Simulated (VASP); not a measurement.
All values below come from PBE GGA, VASP's PBE PAW potentials (set 64) (plane waves; VASP).

VASP ran on this input.

**INCAR**
```
SYSTEM = Na2S
PREC = Accurate
ENCUT = 400
EDIFF = 1E-6
NELM = 100
ALGO = Normal
LREAL = .FALSE.
LASPH = .TRUE.
ISMEAR = 0
SIGMA = 0.05
GGA = PE
LWAVE = .FALSE.
LCHARG = .FALSE.
ISIF = 2
NELECT = 20.1
```

POSCAR:
```
Na2S
1
    0.0000000000     3.2700000000     3.2700000000
    3.2700000000     0.0000000000     3.2700000000
    3.2700000000     3.2700000000     0.0000000000
Na S
2 1
Direct
  0.2500000000   0.2500000000   0.2500000000
  0.7500000000   0.7500000000   0.7500000000
  0.0000000000   0.0000000000   0.0000000000
```

File KPOINTS:
```
Automatic
0
G
 6 6 6
0 0 0
```

POTCAR, in this order: Na_pv S (PBE.64 set). Program: vasp_std.

The cell is charged, with a uniform compensating background.

### Question
Predict the energy per atom (σ→0), pressure, band gap (on the k-mesh).

### Answer

```
Quantity                                                     Value
------------------------  ----------------------------------------
energy per atom (σ→0)                               -3.214 eV/atom
band gap (on the k-mesh)  none (metal, semimetal or under 0.01 eV)
pressure                                                  2.02 GPa
```

### OSZICAR
```
...
DAV:   8    -0.963957549510E+01   -0.22928E-02   -0.11086E-02   490   0.108E+00    0.267E-01
DAV:   9    -0.964074893643E+01   -0.11734E-02   -0.21474E-03   526   0.338E-01    0.206E-01
DAV:  10    -0.964139656523E+01   -0.64763E-03   -0.67839E-04   454   0.152E-01    0.556E-02
DAV:  11    -0.964141384542E+01   -0.17280E-04   -0.50651E-05   532   0.757E-02    0.374E-02
DAV:  12    -0.964141818538E+01   -0.43400E-05   -0.20354E-05   460   0.254E-02    0.229E-02
DAV:  13    -0.964141710807E+01    0.10773E-05   -0.16685E-06   418   0.904E-03    0.114E-03
DAV:  14    -0.964141712099E+01   -0.12926E-07   -0.18026E-07   308   0.285E-03
   1 F= -.96414171E+01 E0= -.96410757E+01  d E =-.682933E-03
```

The compound is Na2S in the antifluorite structure. The cell was not relaxed at this level. Neutral Na2S has 20 valence electrons here and is an insulator; the extra 0.1 electron sits in the conduction band, so the missing gap is due to the charge. The energy and pressure of such a charged cell depend on the convention for the zero of the average potential, and aren't those of neutral Na2S. The run is one of a series of settings (NELECT = 20.1 against the base run), some of them coarse on purpose.
